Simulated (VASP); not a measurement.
Input for VASP

**INCAR**
```
SYSTEM = AlB2
PREC = Accurate
ENCUT = 600
EDIFF = 1E-7
NELM = 100
ALGO = Normal
LREAL = .FALSE.
LASPH = .TRUE.
ISMEAR = 1
SIGMA = 0.1
GGA = PE
LWAVE = .FALSE.
LCHARG = .FALSE.
ISIF = 2
```

File KPOINTS:
```
Automatic mesh
0
Gamma
12 12 8
0 0 0
```

### POSCAR
```
AlB2
1
    1.5031607221    -2.6035502789     0.0000000000
    1.5031607221     2.6035502789    -0.0000000000
   -0.0000000000     0.0000000000     3.2922172012
Al B
1 2
Direct
  1.0384090912   0.9615909088   1.0000000000
  0.3333330000   0.6666670000   0.5000000000
  0.6666670000   0.3333330000   0.5000000000
```

POTCAR, in this order: Al B (PBE.64 set). Program: vasp_std.

Question: Translate this PBE calculation to the unnamed code.

Answer: One equivalent input (not run):
Unnamed-code input:
```yaml
crystal:
  lattice:
    - [1.5031607, -2.6035503, 0.0000000]
    - [1.5031607, 2.6035503, 0.0000000]
    - [0.0000000, 0.0000000, 3.2922172]
  atoms:
    - { symbol: Al, position: [1.0384091, 0.9615909, 1.0000000] }
    - { symbol: B, position: [0.3333330, 0.6666670, 0.5000000] }
    - { symbol: B, position: [0.6666670, 0.3333330, 0.5000000] }
kpoints:
  mp_grid: { grid: [12, 12, 8] }
hamiltonian:
  xc: pbe
  pseudopotentials: { kind: paw }
scf:
  occupations: { method: methfessel_paxton, width: 0.1 }
  max_iter: 100
output: { forces: true, stress: true, eigenvalues: true }
```
What does not carry over: each code has its own PAW files, so the cut-off isn't converted (ENCUT is set for VASP's; basis.ecutwfc is left out, and the unnamed code then takes the one that its files recommend); the unnamed code stops its SCF on the density residual and VASP on the energy change (EDIFF).

The compound is AlB2 in the AlB2 type structure. This cell was strained or had an atom moved on purpose.
